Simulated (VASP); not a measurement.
Output of a VASP run:

OSZICAR:
```
       N       E                     dE             d eps       ncg     rms          rms(c)
DAV:   1     0.617423313242E+02    0.61742E+02   -0.87219E+03   896   0.105E+03
DAV:   2    -0.562714502404E+02   -0.11801E+03   -0.11638E+03  1232   0.180E+02
DAV:   3    -0.636188111012E+02   -0.73474E+01   -0.73404E+01  1256   0.515E+01
DAV:   4    -0.637753486187E+02   -0.15654E+00   -0.15650E+00  1336   0.742E+00
DAV:   5    -0.637823201305E+02   -0.69715E-02   -0.69714E-02  1408   0.109E+00    0.710E+00
DAV:   6    -0.603028840385E+02    0.34794E+01   -0.44114E+00  1160   0.945E+00    0.511E+00
DAV:   7    -0.575403519154E+02    0.27625E+01   -0.13270E+00  1104   0.789E+00    0.259E+00
DAV:   8    -0.578233291860E+02   -0.28298E+00   -0.11952E+00  1136   0.770E+00    0.136E+00
DAV:   9    -0.581187647500E+02   -0.29544E+00   -0.56382E-01  1008   0.652E+00    0.567E-01
DAV:  10    -0.581228395174E+02   -0.40748E-02   -0.22731E-01   960   0.342E+00    0.330E-01
DAV:  11    -0.582341057778E+02   -0.11127E+00   -0.76410E-02  1096   0.224E+00    0.170E-01
DAV:  12    -0.582378338776E+02   -0.37281E-02   -0.43220E-03  1248   0.657E-01    0.879E-02
DAV:  13    -0.582367592639E+02    0.10746E-02   -0.24067E-03  1136   0.427E-01    0.481E-02
DAV:  14    -0.582379953461E+02   -0.12361E-02   -0.47866E-04  1128   0.212E-01    0.181E-02
DAV:  15    -0.582380749519E+02   -0.79606E-04   -0.10920E-04  1280   0.884E-02    0.995E-03
DAV:  16    -0.582381748413E+02   -0.99889E-04   -0.36066E-05  1248   0.492E-02    0.675E-03
DAV:  17    -0.582381708755E+02    0.39658E-05   -0.13539E-05  1088   0.368E-02    0.368E-03
DAV:  18    -0.582381748278E+02   -0.39523E-05   -0.38385E-06  1112   0.168E-02    0.214E-03
DAV:  19    -0.582381773625E+02   -0.25347E-05   -0.42533E-07  1288   0.501E-03    0.887E-04
DAV:  20    -0.582381801170E+02   -0.27545E-05   -0.41752E-07  1112   0.549E-03    0.433E-04
DAV:  21    -0.582381795103E+02    0.60675E-06   -0.11106E-07   896   0.318E-03    0.191E-04
DAV:  22    -0.582381795335E+02   -0.23257E-07   -0.25317E-08   632   0.141E-03
   1 F= -.58238180E+02 E0= -.58238180E+02  d E =0.000000E+00
       N       E                     dE             ncg
       N       E                     dE             ncg
```

File OUTCAR:
```
------------------------ aborting loop because EDIFF is reached ----------------------------------------
  FORCE on cell =-STRESS in cart. coord.  units (eV):
  Direction    XX          YY          ZZ          XY          YZ          ZX
  --------------------------------------------------------------------------------------
  Total       -0.0384305     -0.0384305      0.0279683      0.0000000      0.0000000      0.0000000
  in kB       -0.4882018     -0.4882019      0.3552955      0.0000000      0.0000000      0.0000000
  external PRESSURE =      -0.2070361 kB  Pullay stress =       0.0000000 kB
  volume of cell :      126.12
      direct lattice vectors                 reciprocal lattice vectors
     4.371503829  0.000000000  0.000000000     0.228754232  0.132071303  0.000000000
    -2.185751915  3.785833765  0.000000000     0.000000000  0.264142607  0.000000000
     0.000000000  0.000000000  7.620698914     0.000000000  0.000000000  0.131221560
 POSITION                                       TOTAL-FORCE (eV/Angst)
 -----------------------------------------------------------------------------------
      0.00000      0.00000      0.00000        -0.000000      0.000000      0.000000
      2.18575      1.26194      2.87776         0.000000     -0.000000      0.008652
     -0.00000      2.52389      4.74294        -0.000000      0.000000     -0.008652
      2.18575      1.26194      5.49484         0.000000      0.000000      0.005754
     -0.00000      2.52389      2.12586        -0.000000     -0.000000     -0.005754
 -----------------------------------------------------------------------------------
    total drift:                               -0.000000     -0.000000      0.000000
  FREE ENERGIE OF THE ION-ELECTRON SYSTEM (eV)
  ---------------------------------------------------
  free  energy   TOTEN  =       -58.2381795335 eV

  energy  without entropy=      -58.2381795335  energy(sigma->0) =      -58.23817953

 total charge

# of ion       s       p       d       tot
------------------------------------------
    1        2.025   5.624   0.291   7.940
    2        0.163   0.143   0.027   0.334
    3        0.163   0.143   0.027   0.334
    4        1.006   1.554   0.000   2.560
    5        1.006   1.554   0.000   2.560
--------------------------------------------------
tot          4.364   9.018   0.346  13.728
```
(Selected blocks of OUTCAR.)

POSCAR:
```
Ba(MgP)2
1
    4.3715038295     0.0000000000     0.0000000000
   -2.1857519148     3.7858337649     0.0000000000
    0.0000000000     0.0000000000     7.6206989141
Ba Mg P
1 2 2
Direct
  0.0000000000   0.0000000000   0.0000000000
  0.6666670000   0.3333330000   0.3776239110
  0.3333330000   0.6666670000   0.6223760890
  0.6666670000   0.3333330000   0.7210412703
  0.3333330000   0.6666670000   0.2789587297
```

Task: Reconstruct the remaining input files.

Result: This is not unique; one that fits is the input of the run itself, r2SCAN meta-GGA, plane waves, VASP's PBE PAW potentials (set 64).

**INCAR**
```
ALGO = Normal
EDIFF = 1E-7
ENCUT = 400
ISIF = 2
ISMEAR = -5
LASPH = .TRUE.
LCHARG = .FALSE.
LEFG = .TRUE.
LMAXMIX = 4
LMIXTAU = .TRUE.
LORBIT = 11
LREAL = .FALSE.
LWAVE = .FALSE.
METAGGA = R2SCAN
NEDOS = 601
NELM = 100
PREC = Accurate
SYSTEM = Ba(MgP)2
```

KPOINTS:
```
Automatic mesh
0
Gamma
7 7 4
0 0 0
```

**KPOINTS_OPT**
```
k-points along high-symmetry lines
6
Line-mode
Reciprocal
  0.000000   0.000000   0.000000 ! GAMMA
  0.500000   0.000000   0.000000 ! M

  0.500000   0.000000   0.000000 ! M
  0.333333   0.333333   0.000000 ! K

  0.333333   0.333333   0.000000 ! K
  0.000000   0.000000   0.000000 ! GAMMA

  0.000000   0.000000   0.000000 ! GAMMA
  0.000000   0.000000   0.500000 ! A

  0.000000   0.000000   0.500000 ! A
  0.500000   0.000000   0.500000 ! L

  0.500000   0.000000   0.500000 ! L
  0.333333   0.333333   0.500000 ! H

  0.333333   0.333333   0.500000 ! H
  0.000000   0.000000   0.500000 ! A

  0.500000   0.000000   0.500000 ! L
  0.500000   0.000000   0.000000 ! M

  0.333333   0.333333   0.500000 ! H
  0.333333   0.333333   0.000000 ! K
```

POTCAR, in this order: Ba_sv Mg P (PBE.64 set). Program: vasp_std.

The structure comes from a computed database's BaMg2P2 entry (P-3m1); how it stands against other phases isn't given here. It was relaxed first.
